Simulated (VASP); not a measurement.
Here is the system:

```
CELL_PARAMETERS angstrom
      4.51463     0.00000     0.00000
      0.00000     4.51463     0.00000
      0.00000     0.00000     4.51463
ATOMIC_POSITIONS crystal
  Pd 0.00000 0.00000 0.00000
  Sn 0.00000 0.50000 0.50000
  Sn 0.50000 0.00000 0.50000
  Sn 0.50000 0.50000 0.00000
```

Calculation: r2SCAN meta-GGA, VASP's PBE PAW potentials (set 64) (plane waves; VASP 6.6.1). Run with 400 eV cut-off, 8×8×8 Γ-centred mesh, tetrahedra with Blöchl corrections, potentials Pd Sn_d.

Unless said otherwise, spin-orbit coupling is left out, though it shifts the bands of the heavy elements here.

Q: Tabulate the total density of states (states/eV per cell) against energy (eV; zero at the valence-band maximum or, without a gap, the Fermi level).

A: 
```csv
E (eV),DOS (states/eV)
-9.98,0.93
-9.38,0.68
-8.90,0.55
-8.30,0.96
-7.71,1.63
-7.23,1.43
-6.63,0.99
-6.03,0.77
-5.55,0.70
-4.95,0.71
-4.35,1.17
-3.87,2.65
-3.27,5.92
-2.67,3.23
-2.19,11.4
-1.59,3.14
-0.99,2.66
-0.51,1.62
0.09,2.05
0.69,1.20
1.17,1.86
1.77,2.48
2.37,1.22
2.85,2.53
3.44,2.13
```
Within 2 eV below the Fermi level the largest weight inside VASP's projection spheres is Pd d, then Sn p.

This cubic PdSn3 is a hypothetical cell. It comes from an entry of the Crystallography Open Database (Pm-3m) listed as Sn3Pd, whose elements are most likely swapped: the listed cell fits the known compound Pd3Sn. Relaxing it as PdSn3 therefore changed the volume by +46 %.
